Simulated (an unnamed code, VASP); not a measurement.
# B2O3 (boron oxide glass): VASP beside the unnamed code, part 2 of 3

Aim: how closely do two programs agree when they are given the same cell, functional and k mesh? Of the first pair: The structure shown is the start of the unnamed-code relaxation below; VASP solves that cell, so the two are compared at the walk's first step.

VASP 6.6.1 and the unnamed code.

So far: The structure; the unnamed code: relaxation, PBE.

### 3. VASP: single point, PBE, start cell, pair 1

Level of this step: PBE; plane waves and PAW (B, O) (VASP).

The same cell, functional and mesh now go to VASP, with its own data sets.

Lines of VASP's logs that name or quote its potential files are left out.

INCAR reads:

```
SYSTEM = B2O3
PREC = Accurate
ENCUT = 520
EDIFF = 1E-06
NELM = 120
ISMEAR = 0
SIGMA = 0.01
LREAL = Auto
ALGO = Normal
GGA = PE
NBANDS = 232
LORBIT = 11
LWAVE = .FALSE.
LCHARG = .FALSE.
ISIF = 2
LASPH = .TRUE.
GGA_COMPAT = .FALSE.
EFERMI = MIDGAP
NCORE = 2
```

POSCAR reads:

```
B2O3
1.0
    9.8947000000      0.0000000000      0.0000000000
    0.0000000000      9.8947000000      0.0000000000
    0.0000000000      0.0000000000      9.8947000000
B O
30 45
Direct
    0.2364498166      0.3335219865      0.8923565141
    0.7733433050      0.4074302404      0.3832860016
    0.3731795810      0.8887586284      0.7310984669
    0.1137275511      0.4396899350      0.7052866686
    0.3262049380      0.5171455426      0.7760114000
    0.9796759882      0.7096425359      0.9075262514
    0.6223533811      0.2263535024      0.9842845160
    0.9017150596      0.0268426531      0.1484734252
    0.9668307276      0.5169029885      0.5167817114
    0.6283161693      0.3589194215      0.6066480035
    0.6307922423      0.6556439306      0.3924626315
    0.8588335169      0.0386267396      0.6785046540
    0.5784814092      0.5452717111      0.7962646669
    0.5542563190      0.8547404166      0.5502642829
    0.0299150050      0.7354038020      0.4009115991
    0.1386701972      0.1543351491      0.4087845008
    0.6571598937      0.1568112222      0.5269184513
    0.0121175983      0.7764864018      0.1416212720
    0.7097233873      0.0559794638      0.2955824836
    0.3275591984      0.6311661799      0.2716403731
    0.1645830596      0.8285041487      0.8147998423
    0.6382305679      0.8503542300      0.1274924960
    0.8258461601      0.1044599634      0.9156012815
    0.7248526989      0.4280271256      0.1293621838
    0.7441054302      0.6488928416      0.9808786522
    0.2755414515      0.2198550739      0.2942484360
    0.3456496912      0.9116597775      0.9612317705
    0.3709864877      0.2324072483      0.0656513083
    0.0183633662      0.9600594258      0.5178529920
    0.4143329257      0.8194791151      0.1805309913
    0.8460084692      0.0790726348      0.2671329095
    0.0669449301      0.8660191820      0.4334239542
    0.6251427532      0.0908971470      0.4011945789
    0.1263403640      0.3401416920      0.8061992784
    0.6838610569      0.3496114081      0.0241745581
    0.6398880209      0.4539197752      0.7078638059
    0.4874427724      0.2017039425      0.9944212558
    0.0033250124      0.7004456931      0.2638281100
    0.4692411089      0.9140549991      0.6345720436
    0.8990368581      0.1025397435      0.0280554236
    0.0485512446      0.7611953874      0.8000242554
    0.9732988368      0.9093150879      0.1460579906
    0.2170555954      0.5380456204      0.6921382154
    0.3247698263      0.4346771504      0.8913054464
    0.7242665265      0.3692178641      0.2602908628
    0.3976674381      0.9118619059      0.0863391513
    0.8839782914      0.4786400800      0.4159095273
    0.6946850334      0.1425510627      0.8985416435
    0.1471393776      0.1603282565      0.2664254601
    0.3435172365      0.5105460499      0.2932276875
    0.5353269932      0.7644193356      0.2072422610
    0.4375675867      0.9148432999      0.8512132758
    0.2460711290      0.8516377455      0.7010419720
    0.9281130302      0.9294672906      0.6157235692
    0.2150140985      0.8840692492      0.9320646407
    0.3700668034      0.2481126260      0.2049582100
    0.2596137326      0.2293753221      0.4364963061
    0.0267415889      0.6403832355      0.5072109311
    0.7229425854      0.3264474921      0.5024912327
    0.5538015301      0.2342466169      0.6111453606
    0.6477407097      0.9795749239      0.1906980505
    0.7646113576      0.5577228213      0.1060163522
    0.7508969448      0.0843987185      0.6067086420
    0.6404135547      0.5337908173      0.4204978423
    0.0557369097      0.0955966325      0.5041486857
    0.3034958109      0.7598613399      0.2491738001
    0.6181187909      0.6174517671      0.8987437719
    0.6195336898      0.7754959726      0.4718889911
    0.8551042477      0.6657604576      0.8863533003
    0.2518216823      0.2371976917      0.9903989004
    0.8934379011      0.0673087613      0.8044710805
    0.7065802905      0.7905545393      0.0324719294
    0.0048308691      0.4312813931      0.6208576309
    0.0370097123      0.7159792616      0.0327549092
    0.4421862209      0.5800175852      0.7360708258
```

KPOINTS reads:

```
Automatic mesh
0
Gamma
1 1 1
0 0 0
```

PAW data sets: B and O (PBE family, release 64).

Run with:

```sh
$ mpirun -np 8 vasp_gam
```

Numbers of over 12 decimals in the logs are rounded to 6 here.

What it wrote:

```text
[banner, memory and clock lines left out]
running    8 mpi-ranks, on    1 nodes
[...]
LDA part: xc-table for (Slater+PW92), standard interpolation
 POSCAR, INCAR and KPOINTS ok, starting setup
[...]
entering main loop
       N       E                     dE             d eps       ncg     rms          rms(c)
DAV:   1     0.334210467481E+04    0.33421E+04   -0.21464E+05   472   0.151E+03
DAV:   2    -0.341437651137E+03   -0.36835E+04   -0.35338E+04   584   0.383E+02
DAV:   3    -0.639275761068E+03   -0.29784E+03   -0.29519E+03   536   0.116E+02
DAV:   4    -0.645209634381E+03   -0.59339E+01   -0.59147E+01   544   0.177E+01
[...]
DAV:  17    -0.585794049550E+03    0.10711E-04   -0.15741E-05   536   0.154E-02    0.541E-03
DAV:  18    -0.585794047592E+03    0.19573E-05   -0.75444E-06   520   0.847E-03    0.382E-03
DAV:  19    -0.585794046958E+03    0.63485E-06   -0.13409E-06   344   0.401E-03
   1 F= -.58579405E+03 E0= -.58579405E+03  d E =0.000000E+00
```

OUTCAR, selected parts (step 3):

```text
  FREE ENERGIE OF THE ION-ELECTRON SYSTEM (eV)
  ---------------------------------------------------
  free  energy   TOTEN  =      -585.7940469576 eV

  energy  without entropy=     -585.7940469576  energy(sigma->0) =     -585.79404696

[... 1 further part left out ...]
```

The run ends at a pressure of 0.23 GPa, with forces up to 6.5 eV/Å.

### 4. Comparison

Known differences besides the potentials themselves: fixed occupations in the unnamed code, narrow Gaussian smearing in VASP; the cutoff is 420 eV in the unnamed code and 520 eV in VASP (PREC = Accurate, projectors in real space). Total energies have different zeros and are not compared.

Forces on 10 of the 75 atoms, those with the largest forces and the largest differences (eV/Å; atoms numbered as in POSCAR):

```csv
atom,"unnamed code x, y, z","VASP x, y, z"
B10,"-0.376, -2.593, 0.951","-0.356, -2.509, 0.989"
B13,"-2.015, -0.277, -2.588","-1.979, -0.275, -2.591"
B14,"-2.214, 1.104, 1.644","-2.170, 1.148, 1.631"
B16,"0.659, 0.285, 0.388","0.538, 0.246, 0.497"
B18,"-1.970, 1.967, 5.439","-1.931, 1.962, 5.428"
B26,"-2.154, -0.014, 1.141","-2.000, 0.050, 1.071"
O39,"3.603, -1.405, -5.206","3.597, -1.448, -5.207"
O40,"0.067, -0.430, 2.861","0.044, -0.439, 2.879"
O49,"-0.786, -0.876, -0.221","-0.869, -0.913, -0.331"
O74,"1.325, -2.866, -3.216","1.293, -2.842, -3.230"
```

The forces differ by 36 meV/Å r.m.s., which is 3.2 % of the r.m.s. force of 1.130 eV/Å (both taken over all components).

### 5. The unnamed code: dynamics, PBE

One frame of this run of dynamics is then solved in both programs, so the motion causes no difference.

The structure compared here is frame 367 of the unnamed code's trajectory.

input.yaml reads:

```yaml
crystal:
  lattice:
    - [9.8947, 0.0, 0.0]
    - [0.0, 9.8947, 0.0]
    - [0.0, 0.0, 9.8947]
  atoms:
    - { symbol: B, position: [0.11212, 0.22767, 0.83092] }
    - { symbol: B, position: [0.55168, 0.05743, 0.42763] }
    - { symbol: B, position: [0.4804, 0.13689, 0.78624] }
    - { symbol: B, position: [0.13311, 0.37094, 0.48491] }
    - { symbol: B, position: [0.46635, 0.53166, 0.72477] }
    - { symbol: B, position: [0.96341, 0.36336, 0.66311] }
    - { symbol: B, position: [0.67202, 0.29788, 0.0041] }
    - { symbol: B, position: [0.98268, 0.2891, 0.30803] }
    - { symbol: B, position: [0.9379, 0.62954, 0.45234] }
    - { symbol: B, position: [0.75143, 0.0166, 0.71426] }
    - { symbol: B, position: [0.31736, 0.07258, 0.61333] }
    - { symbol: B, position: [0.97486, 0.10942, 0.66423] }
    - { symbol: B, position: [0.35574, 0.7514, 0.73419] }
    - { symbol: B, position: [0.18274, 0.86675, 0.60226] }
    - { symbol: B, position: [0.68709, 0.81675, 0.43444] }
    - { symbol: B, position: [0.76555, 0.94648, 0.12369] }
    - { symbol: B, position: [0.8091, 0.42199, 0.42161] }
    - { symbol: B, position: [0.17322, 0.69536, 0.30542] }
    - { symbol: B, position: [0.78649, 0.20689, 0.53922] }
    - { symbol: B, position: [0.42311, 0.55076, 0.23503] }
    - { symbol: B, position: [0.11776, 0.72423, 0.7922] }
    - { symbol: B, position: [0.55562, 0.89586, 0.24191] }
    - { symbol: B, position: [0.86815, 0.15565, 0.96032] }
    - { symbol: B, position: [0.64799, 0.55421, 0.93634] }
    - { symbol: B, position: [0.80541, 0.73118, 0.01114] }
    - { symbol: B, position: [0.36929, 0.08489, 0.19353] }
    - { symbol: B, position: [0.21447, 0.86016, 0.12518] }
    - { symbol: B, position: [0.27293, 0.47977, 0.86873] }
    - { symbol: B, position: [0.94576, 0.70799, 0.21208] }
    - { symbol: B, position: [0.52969, 0.72973, 0.06208] }
    - { symbol: O, position: [0.72081, 0.37094, 0.57433] }
    - { symbol: O, position: [0.66822, 0.68235, 0.50872] }
    - { symbol: O, position: [0.58119, 0.25432, 0.50539] }
    - { symbol: O, position: [0.1207, 0.50252, 0.56664] }
    - { symbol: O, position: [0.78106, 0.40184, 0.02103] }
    - { symbol: O, position: [0.59242, 0.23809, 0.77237] }
    - { symbol: O, position: [0.38906, 0.38126, 0.91577] }
    - { symbol: O, position: [0.37255, 0.35344, 0.3834] }
    - { symbol: O, position: [0.45646, 0.13347, 0.59056] }
    - { symbol: O, position: [0.95675, 0.54117, 0.77181] }
    - { symbol: O, position: [0.94018, 0.84018, 0.73676] }
    - { symbol: O, position: [0.81316, 0.82014, 0.25376] }
    - { symbol: O, position: [0.49993, 0.34259, 0.23822] }
    - { symbol: O, position: [0.54208, 0.37813, 0.64878] }
    - { symbol: O, position: [0.69242, 0.10213, 0.46194] }
    - { symbol: O, position: [0.384, 0.76011, 0.03322] }
    - { symbol: O, position: [0.17622, 0.5168, 0.38189] }
    - { symbol: O, position: [0.67194, 0.29859, 0.16145] }
    - { symbol: O, position: [0.9227, 0.27481, 0.14978] }
    - { symbol: O, position: [0.27285, 0.3391, 0.21672] }
    - { symbol: O, position: [0.52309, 0.88666, 0.09386] }
    - { symbol: O, position: [0.41349, 0.65656, 0.87248] }
    - { symbol: O, position: [0.01661, 0.14915, 0.5224] }
    - { symbol: O, position: [0.86425, 0.03577, 0.58697] }
    - { symbol: O, position: [0.18931, 0.75175, 0.94737] }
    - { symbol: O, position: [0.54203, 0.06628, 0.02462] }
    - { symbol: O, position: [0.40779, 0.84679, 0.24818] }
    - { symbol: O, position: [0.66529, 0.45334, 0.27998] }
    - { symbol: O, position: [0.72088, 0.29632, 0.37834] }
    - { symbol: O, position: [0.77137, 0.47588, 0.79581] }
    - { symbol: O, position: [0.45226, 0.17502, 0.38495] }
    - { symbol: O, position: [0.87277, 0.56492, 0.96482] }
    - { symbol: O, position: [0.00763, 0.34651, 0.80713] }
    - { symbol: O, position: [0.66826, 0.54373, 0.64363] }
    - { symbol: O, position: [0.8799, 0.75396, 0.51666] }
    - { symbol: O, position: [0.56247, 0.66638, 0.32391] }
    - { symbol: O, position: [0.66059, 0.6394, 0.81157] }
    - { symbol: O, position: [0.47602, 0.95065, 0.53043] }
    - { symbol: O, position: [0.83049, 0.64591, 0.66931] }
    - { symbol: O, position: [0.36579, 0.35628, 0.72537] }
    - { symbol: O, position: [0.06933, 0.88446, 0.87379] }
    - { symbol: O, position: [0.97419, 0.0942, 0.10346] }
    - { symbol: O, position: [0.88842, 0.41557, 0.27796] }
    - { symbol: O, position: [0.33968, 0.67232, 0.1998] }
    - { symbol: O, position: [0.50541, 0.68559, 0.70477] }
kpoints:
  mp_grid: { grid: [1, 1, 1] }
hamiltonian:
  xc: pbe
scf:
  occupations: { method: fermi_dirac, width: 0.15 }
output:
  forces: true
basis:
  ecutwfc: "300 eV"
md:
  timestep: 1.875
  n_steps: 550
  ensemble: nvt_langevin
  temperature: 2600
  initial_velocities: maxwell_boltzmann
  seed: 5
  temperature_schedule:
    - { n_steps: 137, end_temperature: 2600 }
    - { n_steps: 137, end_temperature: 1430 }
    - { n_steps: 175, end_temperature: 300 }
    - { n_steps: 100, end_temperature: 300 }
```

Run with:

```sh
$ dft run input.yaml --threads 4 --pin off --max-ram 15360MiB --backend cpu --events-out ev --progress --plain --runs-dir out
```

What it wrote:

```text
Warning: md: disabling space-group detection — thermal motion breaks the input geometry's symmetry, so no spatial operation reduces the k-mesh or symmetrises the density; time reversal is kept, so that k and −k are solved as one point where they differ and the mesh holds both, and exact exchange and, on two spinor components, a DFT+U term hold to it where the run has them: on two components no moment then forms, and  [...]
[...]
atom   8  B      0.94285374     0.39479725    -1.08981019
[...]
atom  72  O      0.84895531     0.33752650     0.04314197
  atom  73  O     -0.21713992    -0.00803367     0.05326312
  atom  74  O      1.46289367    -2.89919392    -3.11413233
  atom  75  O      1.12257722     0.03774731     1.21302364
  max |Σ_I F_I| component: 3.91e-5 eV/Å
--- MD trajectory: 550 steps, t = 0.0 → 1031.2 fs ---
  final state: T = 540.1 K   F+E_penalty+E_count = -30240.46286025 eV   E_kin = 5.236106 eV
[key lines of the parts left out:]
SCF converged after 10 iterations
Free energy (F): -30240.462860 eV
Fermi energy:    1.795230 eV
```

Wall time 22 min (4 threads of Intel Xeon 6975P-C (Granite Rapids), shared host); peak memory 0.97 GiB.

### 6. VASP: single point, PBE, pair 2

The same cell, functional, mesh and smearing now go to VASP, with its own data sets.

Edit INCAR of step 3 so:

```diff
@@ -5,4 +5,4 @@
 NELM = 120
-ISMEAR = 0
-SIGMA = 0.01
+ISMEAR = -1
+SIGMA = 0.15
 LREAL = Auto
```

POSCAR reads:

```
B2O3
1.0
    9.8947000000      0.0000000000      0.0000000000
    0.0000000000      9.8947000000      0.0000000000
    0.0000000000      0.0000000000      9.8947000000
B O
30 45
Direct
    0.2306184119      0.3003021820      0.8660899269
    0.7420538268      0.4674219532      0.3831748310
    0.3585252711      0.8938421579      0.6811626426
    0.1392664760      0.4051664022      0.6770190102
    0.3335523058      0.4948204594      0.7845311126
    0.9835770665      0.7112393504      0.9227162016
    0.6438699506      0.2328216116      0.9867403762
    0.9365518914      0.0118447250      0.1762458690
    0.9747036292      0.5308801682      0.5322748542
    0.6330762934      0.3651045509      0.6389076981
    0.6623141682      0.7376474274      0.4045296977
    0.8985113242      0.0527656220      0.7571427128
    0.5809878016      0.5762883160      0.7852284556
    0.5370956168      0.7685831809      0.5493951307
    0.0216681658      0.7467836316      0.4318473526
    0.1749926728      0.1664022153      0.3795062003
    0.6287507453      0.2347620443      0.4606809706
    0.0278937209      0.7892204918      0.1821176994
    0.7105824330      0.0091867363      0.3002718627
    0.3480348065      0.5533770604      0.1324143228
    0.1366084874      0.8228647660      0.7860470757
    0.6177145340      0.8478276249      0.1247031239
    0.8486058193      0.0755454941      0.9355008237
    0.7147968104      0.4565474446      0.1015493143
    0.7151202159      0.6832546717      0.9366226364
    0.2970580210      0.2405631298      0.2492344386
    0.2736010187      0.9537227000      0.8894862906
    0.3953631742      0.2019262838      0.0243362608
    0.0498650793      0.9987569103      0.5414818034
    0.3696019081      0.7812162067      0.0776981616
    0.8490808210      0.0501783783      0.2821308377
    0.0471565586      0.8925687489      0.4514133829
    0.6474274106      0.1101903039      0.3946961505
    0.1437335139      0.2865776628      0.7471373564
    0.6823046682      0.3252448280      0.0795173174
    0.6425965416      0.4705145179      0.7140893610
    0.5083125310      0.2158933570      0.9404226505
    0.0420224969      0.7077425288      0.2910042750
    0.4472394312      0.8405510021      0.5952176418
    0.9416152081      0.0678848272      0.0429725004
    0.0714321809      0.7088037030      0.8307881997
    0.0403650439      0.9216044953      0.2053422539
    0.2339333178      0.4978018535      0.6776253954
    0.2837882907      0.4244999848      0.9014219734
    0.7832172779      0.4800549789      0.2229678515
    0.3227788614      0.8800671066      0.9872861229
    0.8438962273      0.4821470080      0.4696958978
    0.7205170445      0.1287153729      0.9448896884
    0.1337079447      0.1900916652      0.2524887061
    0.3377464703      0.4346670440      0.1792272631
    0.4804693422      0.7759103358      0.1528798246
    0.3776668317      0.9972005215      0.7663900876
    0.2413918562      0.8104641879      0.6782216742
    0.9568961161      0.0465198541      0.6215650803
    0.1421468059      0.9491545979      0.8474637937
    0.3909668813      0.2186220906      0.1543856812
    0.3032734696      0.2779669924      0.3782125785
    0.9698828666      0.6709652642      0.5499408774
    0.6329752292      0.3625981586      0.4090674806
    0.6114687661      0.2412604728      0.6055767229
    0.6333794860      0.9783116214      0.1775698101
    0.6609700143      0.5659999798      0.0210819934
    0.8843825482      0.1851597320      0.7912720952
    0.6560886131      0.6076990712      0.3894205989
    0.1705458478      0.0878551144      0.4837640353
    0.3070936966      0.6546433949      0.0758183674
    0.6471949630      0.6965648276      0.8094333330
    0.7337766683      0.8472616653      0.3793748168
    0.8615117184      0.6498024195      0.9039991106
    0.2637371522      0.1913549678      0.9533689753
    0.8787532720      0.9573104793      0.8480802854
    0.6984850476      0.8037838439      0.0251043488
    0.0212032704      0.4233377465      0.6096496104
    0.0254176478      0.7317048521      0.0583241533
    0.4425298392      0.5640393342      0.7752332057
```

KPOINTS is that of step 3.

Run with:

```sh
$ mpirun -np 8 vasp_gam
```

What it wrote:

```text
[... set-up lines as in an earlier step ...]
 entering main loop
       N       E                     dE             d eps       ncg     rms          rms(c)
DAV:   1     0.333553160536E+04    0.33355E+04   -0.21406E+05   472   0.151E+03
DAV:   2    -0.321187732480E+03   -0.36567E+04   -0.35331E+04   584   0.380E+02
DAV:   3    -0.621815836283E+03   -0.30063E+03   -0.29719E+03   536   0.116E+02
DAV:   4    -0.628273167239E+03   -0.64573E+01   -0.64263E+01   552   0.181E+01
[...]
DAV:  21    -0.570977024574E+03    0.45413E-05   -0.25517E-05   528   0.116E-02    0.134E-02
DAV:  22    -0.570977022420E+03    0.21535E-05   -0.44499E-06   360   0.592E-03    0.202E-03
DAV:  23    -0.570977022089E+03    0.33077E-06   -0.13700E-06   352   0.359E-03
   1 F= -.57097702E+03 E0= -.57060077E+03  d E =-.752498E+00
```

Parts of OUTCAR (step 6):

```text
  FREE ENERGIE OF THE ION-ELECTRON SYSTEM (eV)
  ---------------------------------------------------
  free  energy   TOTEN  =      -570.9770220893 eV

  energy  without entropy=     -570.2245241003  energy(sigma->0) =     -570.60077309

[... 1 part as in an earlier step ...]
```

The run ends at a pressure of -1.13 GPa, with forces up to 8.8 eV/Å.

### 7. Comparison

What differs besides the data sets and the points named for the pairs above, as far as they apply: the cutoff is 300 eV in the unnamed code and 520 eV in VASP (PREC = Accurate, projectors in real space); the unnamed code's log warns that its cutoff lies below the recommended one. Total energies have different zeros and are not compared.

Forces on 10 of the 75 atoms, those with the largest forces and the largest differences (eV/Å; atoms numbered as in POSCAR):

```csv
atom,"unnamed code x, y, z","VASP x, y, z"
B5,"-5.260, -1.570, 0.093","-5.194, -1.446, 0.085"
B6,"-4.765, -1.251, 6.283","-4.792, -1.359, 6.313"
B9,"-4.892, -1.981, 0.662","-4.923, -2.011, 0.763"
B12,"2.091, 1.951, -4.305","2.089, 1.984, -4.369"
B20,"-0.031, -7.992, 3.507","-0.080, -8.100, 3.516"
B26,"-2.130, 1.180, 0.021","-1.868, 1.276, 0.012"
O41,"4.702, 1.742, -5.521","4.678, 1.889, -5.464"
O45,"-0.675, -0.043, 1.174","-0.730, -0.082, 0.965"
O59,"1.268, 1.334, 0.001","1.286, 1.167, 0.123"
O66,"-2.394, 5.474, -3.181","-2.276, 5.621, -3.144"
```

The forces differ by 79 meV/Å r.m.s., which is 4.2 % of the r.m.s. force of 1.868 eV/Å (both taken over all components).

### 8. The unnamed code: dynamics, PBE

One frame of this run of dynamics is then solved in both programs, so the motion causes no difference.

The structure compared here is frame 550 of the unnamed code's trajectory.

This is the run of step 5 again, met here at its other cell.

(Part 2 of 3 ends here.)

[Lines on the potential files, build, host, timing and source positions are cut from VASP's logs without a mark.]

[Logs are printed without paths, hosts, clocks, repeated set-up lines and the standing remarks that a program may print on its own settings, such as how far it seeks lower states.]

[Hosts, paths, dates, database ids (printed as entryN), source tags and the programs' standing remarks are cut or masked in the printed files.]

[VASP runs that did not converge can be left out without a line of their own.]
